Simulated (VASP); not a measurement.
All values below come from PBE GGA, VASP's PBE PAW potentials (set 64) (plane waves; VASP 6.6.1).

Input for VASP

File KPOINTS:
```
Automatic
0
gamma
  8 8 8
0 0 0
```

POSCAR:
```
GaAs
1
    0.0000000000     2.7595851655     2.7595851655
    2.7595851655     0.0000000000     2.7595851655
    2.7595851655     2.7595851655    -0.0000000000
Ga As
1 1
Direct
  0.0000000000   0.0000000000   0.0000000000
  0.2500000000   0.2500000000   0.2500000000
```

### INCAR
```
# general
SYSTEM  = GaAs
PREC    = Accurate
ENCUT   = 500
LREAL   = .FALSE.
LASPH   = .TRUE.

# electronic loop
EDIFF   = 1E-6
NELM    = 100
ALGO    = Normal
LMAXMIX = 4

# smearing
ISMEAR  = 0
SIGMA   = 0.05

# functional
GGA     = PE

# ions
IBRION  = 2
NSW     = 40
ISIF    = 3
EDIFFG  = -0.02
PSTRESS = 100

# output
LWAVE   = .FALSE.
LCHARG  = .FALSE.
```

POTCAR, in this order: Ga_d As (PBE.64 set). Program: vasp_std.

The run wrote:

File OUTCAR:
```
 ion  position               nearest neighbor table
   1  0.000  0.000  0.000-   2 2.39   2 2.39   2 2.39   2 2.39
   2  0.250  0.250  0.250-   1 2.39   1 2.39   1 2.39   1 2.39
  LATTYP: Found a face centered cubic cell.
 ALAT       =     5.5191703310
 Subroutine PRICEL returns:
 Original cell was already a primitive cell.
 Subroutine GETGRP returns: Found 24 space group operations
The static configuration has the point symmetry T_d .
The dynamic configuration has the point symmetry T_d .
 Subroutine INISYM returns: Found 24 space group operations
 Subroutine IBZKPT returns following result:
 Found     29 irreducible k-points:

 Following reciprocal coordinates:
            Coordinates               Weight
  0.000000  0.000000  0.000000      1.000000
  0.125000  0.000000  0.000000      8.000000
  0.250000  0.000000  0.000000      8.000000
  0.375000  0.000000  0.000000      8.000000
  0.500000  0.000000  0.000000      4.000000
  0.125000  0.125000  0.000000      6.000000
  0.250000  0.125000  0.000000     24.000000
  0.375000  0.125000  0.000000     24.000000
  0.500000  0.125000  0.000000     24.000000
 -0.375000  0.125000  0.000000     24.000000
 -0.250000  0.125000  0.000000     24.000000
 -0.125000  0.125000  0.000000     12.000000
  0.250000  0.250000  0.000000      6.000000
  0.375000  0.250000  0.000000     24.000000
  0.500000  0.250000  0.000000     24.000000
 -0.375000  0.250000  0.000000     24.000000
 -0.250000  0.250000  0.000000     12.000000
  0.375000  0.375000  0.000000      6.000000
  0.500000  0.375000  0.000000     24.000000
 -0.375000  0.375000  0.000000     12.000000
  0.500000  0.500000  0.000000      3.000000
  0.375000  0.250000  0.125000     24.000000
  0.500000  0.250000  0.125000     48.000000
 -0.375000  0.250000  0.125000     24.000000
  0.500000  0.375000  0.125000     24.000000
 -0.375000  0.375000  0.125000     48.000000
 -0.250000  0.375000  0.125000     24.000000
 -0.375000  0.500000  0.125000     12.000000
 -0.250000  0.500000  0.250000      6.000000
   k-points           NKPTS =     29   k-points in BZ     NKDIM =     29   number of bands    NBANDS=     13
   number of dos      NEDOS =    301   number of ions     NIONS =      2
   total plane-waves  NPLWV =  21952
   dimension x,y,z NGX =    28 NGY =   28 NGZ =   28
   dimension x,y,z NGXF=    56 NGYF=   56 NGZF=   56
   ions per type =               1   1
   PREC   = accura    normal or accurate (medium, high low for compatibility)
   ISTART =      0    job   : 0-new  1-cont  2-samecut
   ICHARG =      2    charge: 1-file 2-atom 10-const
   ISPIN  =      1    spin polarized calculation?
   LNONCOLLINEAR =      F non collinear calculations
   LSORBIT =      F    spin-orbit coupling
   INIWAV =      1    electr: 0-lowe 1-rand  2-diag
   ENCUT  =  500.0 eV  36.75 Ry    6.06 a.u.   7.12  7.12  7.12*2*pi/ulx,y,z
   NELM   =    100;   NELMIN=  2; NELMDL= -5     # of ELM steps
   EDIFF  = 0.1E-05   stopping-criterion for ELM
   LREAL  =      F    real-space projection
   NLSPLINE    = F    spline interpolate recip. space projectors
   LMAXMIX     =    4 max onsite mixed and CHGCAR
   VOSKOWN=      0    Vosko Wilk Nusair interpolation
   EDIFFG = -.2E-01   stopping-criterion for IOM
   NSW    =     40    number of steps for IOM
   NBLOCK =      1;   KBLOCK =     40    inner block; outer block
   IBRION =      2    ionic relax: 0-MD 1-quasi-New 2-CG
   NFREE  =      1    steps in history (QN), initial steepest desc. (CG)
   ISIF   =      3    stress and relaxation
   ISYM   =      2    0-nonsym 1-usesym 2-fastsym
   TEIN   =    0.0    initial temperature
   TEBEG  =    0.0;   TEEND  =   0.0 temperature during run
   SMASS  =  -3.00    Nose mass-parameter (am)
...
```

**OSZICAR**
```
       N       E                     dE             d eps       ncg     rms          rms(c)
DAV:   1     0.806408848831E+02    0.80641E+02   -0.90489E+03   762   0.192E+03
DAV:   2    -0.209834358878E+01   -0.82739E+02   -0.79269E+02   814   0.326E+02
DAV:   3    -0.820056610572E+01   -0.61022E+01   -0.60689E+01   939   0.750E+01
DAV:   4    -0.829399829611E+01   -0.93432E-01   -0.93400E-01   909   0.105E+01
DAV:   5    -0.829551919363E+01   -0.15209E-02   -0.15208E-02   899   0.114E+00    0.315E+00
DAV:   6    -0.814251143553E+01    0.15301E+00   -0.26057E-01  1161   0.105E+01    0.192E+00
DAV:   7    -0.811810534078E+01    0.24406E-01   -0.87955E-02  1061   0.255E+00    0.577E-01
DAV:   8    -0.811865314724E+01   -0.54781E-03   -0.11216E-02   899   0.155E+00    0.130E-01
DAV:   9    -0.811902430376E+01   -0.37116E-03   -0.11085E-03   902   0.460E-01    0.485E-02
DAV:  10    -0.811908437559E+01   -0.60072E-04   -0.90535E-05  1025   0.127E-01    0.268E-02
DAV:  11    -0.811912989929E+01   -0.45524E-04   -0.70512E-05   824   0.766E-02    0.308E-03
DAV:  12    -0.811913016755E+01   -0.26827E-06   -0.12598E-06   662   0.201E-02
   1 F= -.54958129E+01 E0= -.54958129E+01  d E =-.549581E+01
```

OUTCAR:
```
------------------------ aborting loop because EDIFF is reached ----------------------------------------
  FORCE on cell =-STRESS in cart. coord.  units (eV):
  Direction    XX          YY          ZZ          XY          YZ          ZX
  --------------------------------------------------------------------------------------
  Total        2.6034152      2.6034152      2.6034152      0.0000000     -0.0000000     -0.0000000
  in kB       99.2413393     99.2413393     99.2413393      0.0000000     -0.0000000     -0.0000000
  external PRESSURE =      -0.7586607 kB  Pullay stress =     100.0000000 kB
  volume of cell :       42.03
      direct lattice vectors                 reciprocal lattice vectors
     0.000000000  2.759585165  2.759585165    -0.181186653  0.181186653  0.181186653
     2.759585165  0.000000000  2.759585165     0.181186653 -0.181186653  0.181186653
     2.759585165  2.759585165  0.000000000     0.181186653  0.181186653 -0.181186653
  FREE ENERGIE OF THE ION-ELECTRON SYSTEM (eV)
  ---------------------------------------------------
  free  energy   TOTEN  =        -8.1191301676 eV

  energy  without entropy=       -8.1191301675  energy(sigma->0) =       -8.11913017
  enthalpy is  TOTEN    =        -5.4958128978 eV   P V=        2.6233172697

 reached required accuracy - stopping structural energy minimisation
```
(Selected blocks of OUTCAR.)

**OUTCAR**
```
 val. band max:        4.6403508362   @ k =   0.0000   0.0000   0.0000

 cond. band min:       5.7194173257   @ k =   0.0000   0.0000   0.0000


 Fermi energy:         4.8415406527

 k-point     1 :       0.0000    0.0000    0.0000
  band No.  band energies     occupation
      1     -10.3174      2.00000
      2     -10.3174      2.00000
      3     -10.3174      2.00000
      4     -10.2187      2.00000
      5     -10.2187      2.00000
      6      -8.6311      2.00000
      7       4.6403      2.00000
      8       4.6404      2.00000
      9       4.6404      2.00000
     10       5.7194      0.00000
     11       8.3796      0.00000
     12       8.3796      0.00000
     13       8.3796      0.00000

 k-point     2 :       0.1250    0.0000    0.0000
  band No.  band energies     occupation
      1     -10.3370      2.00000
      2     -10.3129      2.00000
      3     -10.3129      2.00000
      4     -10.2189      2.00000
      5     -10.2189      2.00000
      6      -8.4271      2.00000
      7       2.6966      2.00000
      8       4.3750      2.00000
      9       4.3750      2.00000
     10       6.5952      0.00000
     11       8.7615      0.00000
     12       8.7615      0.00000
     13       8.9891      0.00000

 k-point     3 :       0.2500    0.0000    0.0000
  band No.  band energies     occupation
      1     -10.3774      2.00000
      2     -10.3031      2.00000
      3     -10.3031      2.00000
      4     -10.2184      2.00000
      5     -10.2184      2.00000
      6      -7.8585      2.00000
      7       0.3438      2.00000
      8       3.8875      2.00000
      9       3.8875      2.00000
     10       6.3312      0.00000
     11       9.3036      0.00000
     12       9.3037      0.00000
     13      10.9616      0.00000

 k-point     4 :       0.3750    0.0000    0.0000
  band No.  band energies     occupation
      1     -10.4116      2.00000
      2     -10.2954      2.00000
      3     -10.2954      2.00000
...
```

The compound is GaAs in the zinc blende structure. It was relaxed first under an external pressure of 10 GPa.
